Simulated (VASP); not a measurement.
**CrO (relaxed from the wurtzite structure, space group P6_3mc): computed properties**

Computed with PBEsol GGA, VASP's PBE PAW potentials (set 64) (plane waves; VASP 6.6.1).

```yaml
space_group: P6_3mc (186)
cell: a = b = 2.575 Å, c = 6.296 Å, α = β = 90.00°, γ = 120.00°
volume_per_atom: 9.04 Å^3/atom
band gap (over mesh and band path): none (metal, semimetal or under 0.01 eV)
cell_moment: 0.00 μB (non-magnetic: no moment on either Cr)
density: 6.25 g/cm³
```

```xyz
4
Lattice="2.5752 0.0000 0.0000 -1.2876 2.2302 0.0000 0.0000 0.0000 6.2959" Properties=species:S:1:pos:R:3 pbc="T T T"
Cr     0.0000     1.4868     0.2043
Cr     1.2876     0.7434     3.3522
O      0.0000     1.4868     2.1567
O      1.2876     0.7434     5.3046
```

The structure was generated: CrO was put into the wurtzite type (P6_3mc), which need not be its known phase. It was relaxed first, which changed the volume by -32 %. The values hold for this non-magnetic state only. Cr(II) in oxides is usually high-spin, and a high-spin state would have a larger cell and may lie lower in energy. Symmetry was kept, so distortions that lower it aren't found.
